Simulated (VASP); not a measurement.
# NaSbTe3 (perovskite type (invented)) (Pm-3m) in VASP: a series of runs

The runs below take NaSbTe3 (perovskite type (invented)) through single point, relaxation of cell and atoms, with LDA.

Everything below comes from runs of VASP 6.6.1. Logs are shortened: lines on timing, memory, paths and dates and some standing lists are left out, and cuts for length are marked.

**1. The cell of the first run**

Symmetry: Pm-3m, No. 221, cubic system. Conventional cell: a = 5.672 Å, b = 5.672 Å, c = 5.672 Å, α = 90.00°, β = 90.00°, γ = 90.00°. Within 5.3 Å of Na (site symmetry m-3m) lie 12 Te at 4.01 Å and 8 Sb at 4.91 Å. Sb (site symmetry m-3m) has 6 Te at 2.84 Å within 3.7 Å. Within 3.7 Å of Te (site symmetry 4/mmm) lie 2 Sb at 2.84 Å.

**2. Single point, LDA**

Input file INCAR:

```
SYSTEM = NaSbTe3
PREC = Accurate ; ENCUT = 520
EDIFF = 1E-6 ; ISMEAR = 0
SIGMA = 0.1 ; LREAL = .False.
LASPH = .True. ; NELM = 60
ALGO = Normal ; ISIF = 2
LWAVE = .False. ; LCHARG = .True.
LELF = .True. ; LVHAR = .True.
NBANDS = 23
```

Input file KPOINTS:

```
Automatic mesh
0
Gamma
  6 6 6
  0 0 0
```

Input file POSCAR:

```
NaSbTe3
1.0
    5.6724738342      0.0000000000      0.0000000000
    0.0000000000      5.6724738342      0.0000000000
    0.0000000000      0.0000000000      5.6724738342
Na Sb Te
1 1 3
Direct
    0.0000000000      0.0000000000      0.0000000000
    0.5000000000      0.5000000000      0.5000000000
    0.5000000000      0.5000000000      0.0000000000
    0.5000000000      0.0000000000      0.5000000000
    0.0000000000      0.5000000000      0.5000000000
```

Potentials or basis: VASP PAW LDA potentials, release 64 (Na_pv, Sb, Te).

Started as:

```console
cat potpaw_LDA.64/Na_pv/POTCAR potpaw_LDA.64/Sb/POTCAR potpaw_LDA.64/Te/POTCAR > POTCAR
mpirun -np 1 vasp_std > vasp.out
```

OUTCAR:

```text
SYSTEM = NaSbTe3
   PREC = Accurate
   ENCUT = 520
   EDIFF = 1E-6
   ISMEAR = 0
   LREAL = .False.
   LASPH = .True.
   NELM = 60
   ISIF = 2

 ion  position               nearest neighbor table
   1  0.000  0.000  0.000-
   2  0.500  0.500  0.500-   3 2.84   4 2.84   5 2.84   3 2.84   4 2.84   5 2.84
   3  0.500  0.500  0.000-   2 2.84   2 2.84
   4  0.500  0.000  0.500-   2 2.84   2 2.84
   5  0.000  0.500  0.500-   2 2.84   2 2.84

  LATTYP: Found a simple cubic cell.
 ALAT       =     5.6724738342

  Lattice vectors:

 A1 = (   5.6724738342,   0.0000000000,   0.0000000000)
 A2 = (   0.0000000000,   5.6724738342,   0.0000000000)
 A3 = (   0.0000000000,   0.0000000000,   5.6724738342)

Analysis of symmetry for initial positions (statically):
=====================================================================
 Subroutine PRICEL returns:
 Original cell was already a primitive cell.

 Routine SETGRP: Setting up the symmetry group for a
 simple cubic supercell.

 Subroutine GETGRP returns: Found 48 space group operations
 (whereof 48 operations were pure point group operations)
 out of a pool of 48 trial point group operations.

The static configuration has the point symmetry O_h .

Analysis of symmetry for dynamics (positions and initial velocities):
=====================================================================
 Subroutine PRICEL returns:
 Original cell was already a primitive cell.

 Routine SETGRP: Setting up the symmetry group for a
 simple cubic supercell.

 Subroutine GETGRP returns: Found 48 space group operations
 (whereof 48 operations were pure point group operations)
 out of a pool of 48 trial point group operations.

The dynamic configuration has the point symmetry O_h .

 Subroutine INISYM returns: Found 48 space group operations
 (whereof 48 operations are pure point group operations),
 and found     1 'primitive' translations

----------------------------------------------------------------------------------------

                                     Primitive cell

  volume of cell :     182.5230

  direct lattice vectors                    reciprocal lattice vectors
     5.672473834  0.000000000  0.000000000     0.176289927  0.000000000  0.000000000
     0.000000000  5.672473834  0.000000000     0.000000000  0.176289927  0.000000000
     0.000000000  0.000000000  5.672473834     0.000000000  0.000000000  0.176289927

  length of vectors
     5.672473834  5.672473834  5.672473834     0.176289927  0.176289927  0.176289927

  position of ions in fractional coordinates (direct lattice)
     0.000000000  0.000000000  0.000000000
     0.500000000  0.500000000  0.500000000
     0.500000000  0.500000000  0.000000000
     0.500000000  0.000000000  0.500000000
     0.000000000  0.500000000  0.500000000

  ion indices of the primitive-cell ions
   primitive index   ion index
                 1           1
                 2           2
                 3           3
                 4           4
                 5           5

----------------------------------------------------------------------------------------

 KPOINTS: Automatic mesh

Automatic generation of k-mesh.
 Grid dimensions read from file:
 generate k-points for:    6    6    6

 Generating k-lattice:

  Cartesian coordinates                     Fractional coordinates (reciprocal lattice)
     0.029381655  0.000000000  0.000000000     0.166666667  0.000000000  0.000000000
     0.000000000  0.029381655  0.000000000     0.000000000  0.166666667  0.000000000
     0.000000000  0.000000000  0.029381655     0.000000000  0.000000000  0.166666667

  Length of vectors
     0.029381655  0.029381655  0.029381655

  Shift w.r.t. Gamma in fractional coordinates (k-lattice)
     0.000000000  0.000000000  0.000000000

 Subroutine IBZKPT returns following result:
 ===========================================

 Found     20 irreducible k-points:

 Following reciprocal coordinates:
            Coordinates               Weight
  0.000000  0.000000  0.000000      1.000000
  0.166667  0.000000  0.000000      6.000000
  0.333333  0.000000  0.000000      6.000000
  0.500000  0.000000  0.000000      3.000000
  0.166667  0.166667  0.000000     12.000000
  0.333333  0.166667  0.000000     24.000000
[... 12 lines left out ...]
  0.500000  0.500000  0.333333      6.000000
  0.500000  0.500000  0.500000      1.000000
   k-points           NKPTS =     20   k-points in BZ     NKDIM =     20   number of bands    NBANDS=     23
   number of dos      NEDOS =    301   number of ions     NIONS =      5
   total plane-waves  NPLWV =  74088
   dimension x,y,z NGX =    42 NGY =   42 NGZ =   42
   dimension x,y,z NGXF=    84 NGYF=   84 NGZF=   84
   ions per type =               1   1   3
   NGX,Y,Z   is equivalent  to a cutoff of  12.31, 12.31, 12.31 a.u.
   NGXF,Y,Z  is equivalent  to a cutoff of  24.62, 24.62, 24.62 a.u.
 SYSTEM =  NaSbTe3
   PREC   = accura    normal or accurate (medium, high low for compatibility)
   ISTART =      0    job   : 0-new  1-cont  2-samecut
   ICHARG =      2    charge: 1-file 2-atom 10-const
   ISPIN  =      1    spin polarized calculation?
   LNONCOLLINEAR =      F non collinear calculations
   LSORBIT =      F    spin-orbit coupling
   LASPH  =      T    aspherical Exc in radial PAW
   ENCUT  =  520.0 eV  38.22 Ry    6.18 a.u.  10.55 10.55 10.55*2*pi/ulx,y,z
   NELM   =     60;   NELMIN=  2; NELMDL= -5     # of ELM steps
   EDIFF  = 0.1E-05   stopping-criterion for ELM
   LREAL  =      F    real-space projection
   EDIFFG = 0.1E-04   stopping-criterion for IOM
   NSW    =      0    number of steps for IOM
   IBRION =     -1    ionic relax: 0-MD 1-quasi-New 2-CG
   NFREE  =      0    steps in history (QN), initial steepest desc. (CG)
   ISIF   =      2    stress and relaxation
   ISYM   =      2    0-nonsym 1-usesym 2-fastsym
   POTIM  = 0.5000    time-step for ionic-motion
   TEBEG  =    0.0;   TEEND  =   0.0 temperature during run
   PSTRESS=    0.0 pullay stress
   NELECT =      30.0000    total number of electrons
   NUPDOWN=      -1.0000    fix difference up-down
   EMIN   =  10.00;   EMAX   =-10.00  energy-range for DOS
   EFERMI =   0.00;   METHOD = LEGACY
   ISMEAR =     0;   SIGMA  =   0.10  broadening in eV -4-tet -1-fermi 0-gaus
   EFERMI_NEDOS =   21; number of points for ismear=-14 and -15
   IALGO  =     38    algorithm
   IMIX   =      4    mixing-type and parameters
     AMIX     =   0.40;   BMIX     =  1.00
     AMIX_MAG =   1.60;   BMIX_MAG =  1.00
  volume/ion in A,a.u.               =      36.50       246.35
  Fermi-wavevector in a.u.,A,eV,Ry     =   0.896760  1.694630 10.941505  0.804178
  Thomas-Fermi vector in A             =   2.019259
   LORBIT       =      0    0 simple, 1 ext, 2 COOP (PROOUT), +10 PAW based schemes
   GGA     = CA    functional components
   LHFCALC =     F    Hartree Fock is set to
   AEXX    =    0.0000 exact exchange contribution
   IVDW    =     0    specifies the selected vdW correction
   LEPSILON=     F    determine dielectric tensor
   LRPA    =     F    only Hartree local field effects (RPA)
 non-spin polarized calculation
 Gauss-broadening in eV      SIGMA  =   0.10
  energy-cutoff  :      520.00
  volume of cell :      182.52
 maximum number of plane-waves:      4948
   NGX = 21   NGY = 21   NGZ = 21

 number of electron      29.9999988 magnetization

 Free energy of the ion-electron system (eV)
  ---------------------------------------------------
  ext. energy  EPLUGINS =         0.00000000
  ---------------------------------------------------
  free energy    TOTEN  =       -17.10592302 eV

  energy without entropy =      -17.09504116  energy(sigma->0) =      -17.10048209

 E-fermi :   3.3544     XC(G=0):  -8.3794

 val. band max:        3.3382377884   @ k =   0.5000   0.0000   0.0000
 cond. band min:       3.3624953351   @ k =   0.5000   0.1667   0.0000
 fundamental gap:      0.0242575467
 Fermi energy:         3.3544312024

 k-point     1 :       0.0000    0.0000    0.0000
  band No.  band energies     occupation
      1     -21.1235      2.00000
      2     -21.1235      2.00000
      3     -21.1235      2.00000
      4      -9.4490      2.00000
      5      -6.5857      2.00000
      6      -6.5857      2.00000
[... 15 lines left out ...]
     22       8.1586      0.00000
     23       9.7446      0.00000

 k-point     2 :       0.1667    0.0000    0.0000
  band No.  band energies     occupation
      1     -21.1235      2.00000
      2     -21.1235      2.00000
      3     -21.1235      2.00000
      4      -9.3706      2.00000
      5      -6.7669      2.00000
      6      -6.5818      2.00000
[... 15 lines left out ...]
     22       8.5789      0.00000
     23       8.5839      0.00000

 k-point     3 :       0.3333    0.0000    0.0000
  band No.  band energies     occupation
      1     -21.1236      2.00000
      2     -21.1235      2.00000
      3     -21.1235      2.00000
      4      -9.1790      2.00000
      5      -7.1672      2.00000
      6      -6.5738      2.00000
[... 15 lines left out ...]
     22       8.7976      0.00000
     23       9.6388      0.00000

 k-point     4 :       0.5000    0.0000    0.0000
  band No.  band energies     occupation
      1     -21.1236      2.00000
      2     -21.1235      2.00000
      3     -21.1235      2.00000
      4      -9.0544      2.00000
      5      -7.3949      2.00000
      6      -6.5698      2.00000
[... 15 lines left out ...]
     22       9.0634      0.00000
     23       9.7866      0.00000

 k-point     5 :       0.1667    0.1667    0.0000
  band No.  band energies     occupation
      1     -21.1235      2.00000
      2     -21.1235      2.00000
      3     -21.1235      2.00000
      4      -9.2898      2.00000
      5      -6.8235      2.00000
      6      -6.6832      2.00000
[... 15 lines left out ...]
     22       8.4865      0.00000
     23       8.6682      0.00000

 k-point     6 :       0.3333    0.1667    0.0000
  band No.  band energies     occupation
      1     -21.1236      2.00000
      2     -21.1235      2.00000
      3     -21.1235      2.00000
      4      -9.0911      2.00000
      5      -7.1641      2.00000
      6      -6.7126      2.00000
[... 15 lines left out ...]
     22       8.7003      0.00000
     23       8.8812      0.00000

 k-point     7 :       0.5000    0.1667    0.0000
  band No.  band energies     occupation
      1     -21.1236      2.00000
      2     -21.1235      2.00000
      3     -21.1235      2.00000
      4      -8.9597      2.00000
      5      -7.3868      2.00000
      6      -6.7110      2.00000
[... 249 lines left out ...]
     22       9.0507      0.00000
     23       9.0507      0.00000

 k-point    17 :       0.3333    0.3333    0.3333
  band No.  band energies     occupation
      1     -21.1235      2.00000
      2     -21.1235      2.00000
      3     -21.1235      2.00000
      4      -8.5033      2.00000
      5      -7.1820      2.00000
      6      -7.1820      2.00000
[... 15 lines left out ...]
     22       9.0947      0.00000
     23       9.0947      0.00000

 k-point    18 :       0.5000    0.3333    0.3333
  band No.  band energies     occupation
      1     -21.1236      2.00000
      2     -21.1235      2.00000
      3     -21.1235      2.00000
      4      -8.2976      2.00000
      5      -7.3471      2.00000
      6      -7.1749      2.00000
[... 15 lines left out ...]
     22       8.8048      0.00000
     23       9.9854      0.00000

 k-point    19 :       0.5000    0.5000    0.3333
  band No.  band energies     occupation
      1     -21.1236      2.00000
      2     -21.1236      2.00000
      3     -21.1235      2.00000
      4      -8.0263      2.00000
      5      -7.3393      2.00000
      6      -7.3393      2.00000
[... 15 lines left out ...]
     22       9.2038      0.00000
     23       9.8817      0.00000

 k-point    20 :       0.5000    0.5000    0.5000
  band No.  band energies     occupation
      1     -21.1236      2.00000
      2     -21.1236      2.00000
      3     -21.1236      2.00000
      4      -7.4707      2.00000
      5      -7.3317      2.00000
      6      -7.3317      2.00000
[... 15 lines left out ...]
     22       9.7858      0.00000
     23       9.7858      0.00000

------------------------ aborting loop because EDIFF is reached ----------------------------------------

  FORCE on cell =-STRESS in cart. coord.  units (eV):
  Direction    XX          YY          ZZ          XY          YZ          ZX
  --------------------------------------------------------------------------------------
  -------------------------------------------------------------------------------------
  Total        0.1168403      0.1168403      0.1168403      0.0000000      0.0000000      0.0000000
  in kB        1.0256184      1.0256184      1.0256184      0.0000000      0.0000000      0.0000000
  external PRESSURE =       1.0256184 kB  Pullay stress =       0.0000000 kB

 VOLUME and BASIS-vectors are now :
 -----------------------------------------------------------------------------
  energy-cutoff  :      520.00
  volume of cell :      182.52
      direct lattice vectors                 reciprocal lattice vectors
     5.672473834  0.000000000  0.000000000     0.176289927  0.000000000  0.000000000
     0.000000000  5.672473834  0.000000000     0.000000000  0.176289927  0.000000000
     0.000000000  0.000000000  5.672473834     0.000000000  0.000000000  0.176289927

 POSITION                                       TOTAL-FORCE (eV/Angst)
 -----------------------------------------------------------------------------------
      0.00000      0.00000      0.00000         0.000000      0.000000      0.000000
      2.83624      2.83624      2.83624         0.000000      0.000000      0.000000
      2.83624      2.83624      0.00000         0.000000      0.000000      0.000000
      2.83624      0.00000      2.83624         0.000000      0.000000      0.000000
      0.00000      2.83624      2.83624         0.000000      0.000000      0.000000
 -----------------------------------------------------------------------------------
    total drift:                               -0.000000     -0.000000      0.000000

  FREE ENERGIE OF THE ION-ELECTRON SYSTEM (eV)
  ---------------------------------------------------
  free  energy   TOTEN  =       -17.1059230181 eV

  energy  without entropy=      -17.0950411581  energy(sigma->0) =      -17.10048209
```

Run time: 24 s. Hardware: 1 thread of Intel Xeon 6975P-C (Granite Rapids), shared host; peak memory 0.25 GiB.

Results:

* Free energy: -17.1059 eV
* Pressure: 0.1 GPa
* Band gap on the k mesh: zero (bands 15 and 16 overlap by 1.26 eV)

Caveat: spin-orbit coupling is left out, which moves the levels of the heavy elements.

[end of part 1 of 2]
